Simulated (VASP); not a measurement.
OSZICAR of a VASP run on SrCl2 (fluorite):

OSZICAR:
```
       N       E                     dE             d eps       ncg     rms          rms(c)
DAV:   1     0.133940966800E+03    0.13394E+03   -0.10222E+04  1248   0.110E+03
DAV:   2    -0.555399804794E+01   -0.13949E+03   -0.13674E+03  1632   0.231E+02
DAV:   3    -0.128194547672E+02   -0.72655E+01   -0.72600E+01  1760   0.581E+01
DAV:   4    -0.130240824548E+02   -0.20463E+00   -0.20460E+00  2152   0.789E+00
DAV:   5    -0.130260689368E+02   -0.19865E-02   -0.19863E-02  1616   0.659E-01    0.138E+01
DAV:   6    -0.127356157879E+02    0.29045E+00   -0.75617E-01  1664   0.504E+00    0.893E+00
DAV:   7    -0.127460486245E+02   -0.10433E-01   -0.45772E-01  1976   0.421E+00    0.199E+00
DAV:   8    -0.127492247945E+02   -0.31762E-02   -0.65434E-02  1520   0.149E+00
   1 F= -.12749225E+02 E0= -.12749225E+02  d E =-.368533E-17
```

**Question.** Which electronic solver shows in the log?

**Answer.** It is blocked Davidson (ALGO = Normal, or the opening steps of other solvers). The INCAR had ALGO = Normal.

**Question.** Can the final energy be trusted as converged?

**Answer.** Only loosely. The run met its stopping threshold, but that threshold is coarse, and the last step still changed the energy by 0.31762E-02 eV. A well-converged energy needs a tighter EDIFF. The run had EDIFF = 1E-2, NELM = 100 (PBE GGA, plane waves, VASP's PBE PAW potentials (set 64)).

The compound is SrCl2 in the fluorite structure. The cell was not relaxed at this level, atoms are displaced from their ideal sites. The run is one of a series of settings (EDIFF = 1E-2 against the base run), some of them coarse on purpose.
